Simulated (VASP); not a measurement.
Data:

```
CELL_PARAMETERS angstrom
      0.00000     3.61115     3.61115
      3.61115     0.00000     3.61115
      3.61115     3.61115     0.00000
ATOMIC_POSITIONS crystal
  Sn 0.00000 0.00000 0.00000
  Te 0.75000 0.75000 0.75000
```

Method: r2SCAN meta-GGA, VASP's PBE PAW potentials (set 64) (plane waves; VASP). Run with 400 eV cut-off, 6×6×6 Γ-centred mesh, Gaussian smearing of 0.050 eV, potentials Sn_d Te.

Energy and stress use the plane-wave basis of the starting cell.

The ions, cell shape and volume are relaxed. Predict the relaxed structure.

```
CELL_PARAMETERS angstrom
      0.00000     3.58450     3.58450
      3.58450     0.00000     3.58450
      3.58450     3.58450     0.00000
ATOMIC_POSITIONS crystal
  Sn 0.00000 0.00000 0.00000
  Te 0.75000 0.75000 0.75000
```
Space group F-43m (216), at a tolerance of 0.03 Å.

How do energy and volume change from the first to the last step?

The energy (σ→0) changes by -2.0 meV/atom and the volume by -2.2 %, in 3 ionic steps.

The structure comes from a computed database's SnTe entry (F-43m). It is a hypothetical zinc-blende form: real SnTe has the rock-salt structure at ambient conditions. This run relaxes it. Symmetry was kept, so distortions that lower it aren't found.
